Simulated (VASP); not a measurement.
A convergence study with VASP on Pt$_{3}$Ti (L1_2): a few settings are varied, all else stays as given below, so the limit is that of these other settings. The cell's lengths are 1 % over those of the tabulated start and one atom is moved, so it is off equilibrium.

```
CELL_PARAMETERS angstrom
      3.95920     0.00000     0.00000
      0.00000     3.95920     0.00000
      0.00000     0.00000     3.95920
ATOMIC_POSITIONS crystal
  Ti 0.00000 0.00000 0.00000
  Pt 0.00000 0.50000 0.50000
  Pt 0.50000 0.00000 0.50000
  Pt 0.51531 0.50000 0.00000
```

Level of theory: PBE GGA, VASP's PBE PAW potentials (set 64) (plane waves; VASP). The last row used: 900 eV cut-off, 7×7×7 Γ-centred mesh, first-order Methfessel-Paxton smearing of 0.10 eV, potentials Ti_sv Pt_pv.

Unless said otherwise, spin-orbit coupling is left out, though it shifts the bands of the heavy elements here. Energies of different potentials or hybrids have different zeros.

| setting | E (eV/atom) | pressure (GPa) | largest force (eV/Å) | plane waves |
|---|---|---|---|---|
| ENCUT = 300, POTCAR Ti_sv Pt | -7.3835 | -2.55 | 0.413 | 742 |
| ENCUT = 400, POTCAR Ti_sv Pt | -7.3812 | -2.21 | 0.417 | 1145 |
| ENCUT = 520, POTCAR Ti_sv Pt | -7.3827 | -2.09 | 0.416 | 1743 |
| ENCUT = 700, POTCAR Ti_sv Pt | ? | -2.02 | 0.416 | 2626 |
| ENCUT = 900, POTCAR Ti_sv Pt | -7.3826 | -2.02 | 0.416 | 3827 |
| ENCUT = 300, POTCAR Ti Pt | -7.3461 | -3.37 | 0.399 | 742 |
| ENCUT = 400, POTCAR Ti Pt | -7.3414 | -2.84 | 0.402 | 1145 |
| ENCUT = 520, POTCAR Ti Pt | -7.3415 | -2.85 | 0.403 | 1743 |
| ENCUT = 700, POTCAR Ti Pt | ? | ? | 0.403 | 2626 |
| ENCUT = 900, POTCAR Ti Pt | -7.3413 | -2.79 | 0.403 | 3827 |
| ENCUT = 300, POTCAR Ti_pv Pt | -7.3750 | -2.76 | 0.410 | 742 |
| ENCUT = 400, POTCAR Ti_pv Pt | -7.3705 | -2.11 | 0.415 | 1145 |
| ENCUT = 520, POTCAR Ti_pv Pt | -7.3707 | -2.13 | 0.415 | 1743 |
| ENCUT = 700, POTCAR Ti_pv Pt | -7.3709 | -2.03 | 0.415 | 2626 |
| ENCUT = 900, POTCAR Ti_pv Pt | -7.3706 | -2.05 | 0.415 | 3827 |
| ENCUT = 300, POTCAR Ti_sv Pt_pv | -7.3681 | -4.71 | 0.428 | 742 |
| ENCUT = 400, POTCAR Ti_sv Pt_pv | -7.3708 | -3.75 | 0.427 | 1145 |
| ENCUT = 520, POTCAR Ti_sv Pt_pv | -7.3700 | -1.74 | 0.420 | 1743 |
| ENCUT = 700, POTCAR Ti_sv Pt_pv | -7.3697 | -1.73 | 0.420 | 2626 |
| ENCUT = 900, POTCAR Ti_sv Pt_pv | -7.3699 | -1.52 | 0.420 | 3827 |

Question: What belongs in the gaps?

Answer: 
- ENCUT = 700, POTCAR Ti_sv Pt, E (eV/atom): -7.3828
- ENCUT = 700, POTCAR Ti Pt, E (eV/atom): -7.3416
- ENCUT = 700, POTCAR Ti Pt, pressure (GPa): -2.78

Left out are rungs that failed or repeat a setting and relaxations that didn't move; long series are thinned to 24 rows.

The compound is Pt3Ti in the L1_2 structure. The cell was not relaxed at this level, it is distorted from the ideal structure.
